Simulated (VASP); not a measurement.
Output of a VASP run:

OUTCAR:
```
 ion  position               nearest neighbor table
   1  0.655  0.655  0.000-   4 2.65   5 2.99   5 2.99   5 2.99   5 2.99   3 3.61   3 3.61   3 3.61
                             3 3.61   2 3.87   2 3.87   2 3.87   2 3.87   2 4.05
   2  0.345  0.345  0.000-   5 2.65   4 2.99   4 2.99   4 2.99   4 2.99   3 3.61   3 3.61   3 3.61
                             3 3.61   1 3.87   1 3.87   1 3.87   1 3.87   1 4.05
   3  0.000  0.000  0.000-   4 1.84   5 1.84   1 3.61   2 3.61   1 3.61   1 3.61   1 3.61   2 3.61
                             2 3.61   2 3.61
   4  0.859  0.859  0.000-   3 1.84   1 2.65   2 2.99   2 2.99   2 2.99   2 2.99
   5  0.141  0.141  0.000-   3 1.84   2 2.65   1 2.99   1 2.99   1 2.99   1 2.99
  LATTYP: Found a body centered tetragonal cell.
 ALAT       =     4.2173777446
 C/A-ratio  =     3.0928945326
 Subroutine PRICEL returns:
 Original cell was already a primitive cell.
 Subroutine GETGRP returns: Found 16 space group operations
The static configuration has the point symmetry D_4h.
The dynamic configuration has the point symmetry D_4h.
 Subroutine INISYM returns: Found 16 space group operations
 Subroutine IBZKPT returns following result:
 Found     40 irreducible k-points:

 Following reciprocal coordinates:
            Coordinates               Weight
  0.000000  0.000000  0.000000      1.000000
  0.142857  0.000000  0.000000      8.000000
  0.285714  0.000000  0.000000      8.000000
  0.428571  0.000000 -0.000000      8.000000
  0.142857  0.142857  0.000000      8.000000
  0.285714  0.142857  0.000000     16.000000
  0.428571  0.142857  0.000000     16.000000
 -0.428571  0.142857  0.000000     16.000000
 -0.285714  0.142857  0.000000     16.000000
 -0.142857  0.142857  0.000000      4.000000
  0.285714  0.285714  0.000000      8.000000
  0.428571  0.285714 -0.000000     16.000000
 -0.428571  0.285714  0.000000     16.000000
 -0.285714  0.285714  0.000000      4.000000
  0.428571  0.428571 -0.000000      8.000000
 -0.428571  0.428571  0.000000      4.000000
  0.142857  0.142857  0.142857      8.000000
  0.285714  0.142857  0.142857     16.000000
 -0.142857  0.142857  0.142857      4.000000
  0.285714  0.285714  0.142857      8.000000
  0.428571  0.285714  0.142857      8.000000
 -0.285714  0.285714  0.142857      8.000000
 -0.142857  0.285714  0.142857      8.000000
 -0.428571  0.428571  0.142857      8.000000
 -0.285714  0.428571  0.142857     16.000000
 -0.142857  0.428571  0.142857      8.000000
 -0.428571 -0.428571  0.142857      8.000000
 -0.285714 -0.428571  0.142857     16.000000
 -0.142857 -0.428571  0.142857      8.000000
 -0.285714 -0.285714  0.142857      8.000000
 -0.142857 -0.285714  0.142857      8.000000
 -0.142857 -0.142857  0.142857      2.000000
 -0.285714  0.285714  0.285714      4.000000
 -0.428571  0.428571  0.285714      8.000000
 -0.285714  0.428571  0.285714      8.000000
 -0.428571 -0.428571  0.285714      8.000000
 -0.285714 -0.428571  0.285714      8.000000
 -0.285714 -0.285714  0.285714      2.000000
 -0.428571  0.428571  0.428571      4.000000
 -0.428571 -0.428571  0.428571      2.000000
   k-points           NKPTS =     40   k-points in BZ     NKDIM =     40   number of bands    NBANDS=     25
   number of dos      NEDOS =    301   number of ions     NIONS =      5
   total plane-waves  NPLWV = 157464
   dimension x,y,z NGX =    54 NGY =   54 NGZ =   54
   dimension x,y,z NGXF=   108 NGYF=  108 NGZF=  108
   ions per type =               2   1   2
   PREC   = accura    normal or accurate (medium, high low for compatibility)
   ISTART =      0    job   : 0-new  1-cont  2-samecut
   ICHARG =      2    charge: 1-file 2-atom 10-const
   ISPIN  =      1    spin polarized calculation?
   LNONCOLLINEAR =      F non collinear calculations
   LSORBIT =      F    spin-orbit coupling
   INIWAV =      1    electr: 0-lowe 1-rand  2-diag
   ENCUT  =  500.0 eV  36.75 Ry    6.06 a.u.  13.08 13.08 13.08*2*pi/ulx,y,z
   NELM   =    100;   NELMIN=  2; NELMDL= -5     # of ELM steps
   EDIFF  = 0.1E-05   stopping-criterion for ELM
   LREAL  =      F    real-space projection
...
```

**OSZICAR**
```
       N       E                     dE             d eps       ncg     rms          rms(c)
DAV:   1     0.358730190258E+03    0.35873E+03   -0.19560E+04  2000   0.164E+03
DAV:   2     0.121805311490E+02   -0.34655E+03   -0.33914E+03  2512   0.367E+02
DAV:   3    -0.296336983017E+02   -0.41814E+02   -0.40622E+02  2649   0.131E+02
DAV:   4    -0.312341266418E+02   -0.16004E+01   -0.15972E+01  2864   0.241E+01
DAV:   5    -0.312777910299E+02   -0.43664E-01   -0.43648E-01  2871   0.370E+00    0.161E+01
DAV:   6    -0.237114242135E+02    0.75664E+01   -0.55259E+01  3025   0.104E+02    0.856E+00
DAV:   7    -0.238189202580E+02   -0.10750E+00   -0.10240E+01  2404   0.213E+01    0.539E+00
DAV:   8    -0.238232843250E+02   -0.43641E-02   -0.31300E+00  2409   0.836E+00    0.237E+00
DAV:   9    -0.236960393614E+02    0.12724E+00   -0.86202E-01  2718   0.433E+00    0.965E-01
DAV:  10    -0.236981153474E+02   -0.20760E-02   -0.55011E-02  2395   0.133E+00    0.486E-01
DAV:  11    -0.236997268762E+02   -0.16115E-02   -0.65893E-03  2406   0.580E-01    0.176E-01
DAV:  12    -0.236998883065E+02   -0.16143E-03   -0.28819E-03  2529   0.315E-01    0.569E-02
DAV:  13    -0.236999074689E+02   -0.19162E-04   -0.24949E-04  2636   0.180E-01    0.355E-02
DAV:  14    -0.236999101957E+02   -0.27268E-05   -0.20203E-04  2713   0.740E-02    0.175E-02
DAV:  15    -0.236999116582E+02   -0.14625E-05   -0.46850E-05  2578   0.406E-02    0.683E-03
DAV:  16    -0.236999112559E+02    0.40226E-06   -0.57790E-06  2107   0.153E-02
   1 F= -.23699911E+02 E0= -.23699911E+02  d E =-.140384E-16
```

File OUTCAR:
```
------------------------ aborting loop because EDIFF is reached ----------------------------------------
  FORCE on cell =-STRESS in cart. coord.  units (eV):
  Direction    XX          YY          ZZ          XY          YZ          ZX
  --------------------------------------------------------------------------------------
  Total        0.0212941      0.0212941      0.0275142      0.0000000      0.0000000      0.0000000
  in kB        0.2941086      0.2941086      0.3800182      0.0000000      0.0000000      0.0000000
  external PRESSURE =       0.3227451 kB  Pullay stress =       0.0000000 kB
  volume of cell :      116.00
      direct lattice vectors                 reciprocal lattice vectors
    -2.108688872  2.108688872  6.521952284     0.000000000  0.237114164  0.076664161
     2.108688872 -2.108688872  6.521952284     0.237114164  0.000000000  0.076664161
     2.108688872  2.108688872 -6.521952284     0.237114164  0.237114164  0.000000000
  FREE ENERGIE OF THE ION-ELECTRON SYSTEM (eV)
  ---------------------------------------------------
  free  energy   TOTEN  =       -23.6999112559 eV

  energy  without entropy=      -23.6999112559  energy(sigma->0) =      -23.69991126
```
(Selected blocks of OUTCAR.)

File POSCAR:
```
Ba2ZnN2
1
   -2.1086888723     2.1086888723     6.5219522840
    2.1086888723    -2.1086888723     6.5219522840
    2.1086888723     2.1086888723    -6.5219522840
Ba Zn N
2 1 2
Direct
  0.6553176908   0.6553176908   1.0000000000
  0.3446823092   0.3446823092   0.0000000000
  0.0000000000   0.0000000000   1.0000000000
  0.8585569909   0.8585569909   1.0000000000
  0.1414430091   0.1414430091   0.0000000000
```

Question: Reconstruct the remaining input files.

Answer: Several could match; the one computed here: the input of the run itself, PBE GGA, plane waves, VASP's PBE PAW potentials (set 64).

INCAR:
```
ALGO = Normal
EDIFF = 1E-6
ENCUT = 500
GGA = PE
ISMEAR = 0
LASPH = .TRUE.
LCHARG = .TRUE.
LMAXMIX = 4
LREAL = .FALSE.
LWAVE = .FALSE.
NELM = 100
PREC = Accurate
SIGMA = 0.05
SYSTEM = Ba2ZnN2
```

KPOINTS:
```
Automatic mesh
0
Gamma
7 7 7
0 0 0
```

POTCAR, in this order: Ba_sv Zn N (PBE.64 set). Program: vasp_std.

The structure comes from a computed database's Ba2ZnN2 entry (I4/mmm); how it stands against other phases isn't given here. It was relaxed first.
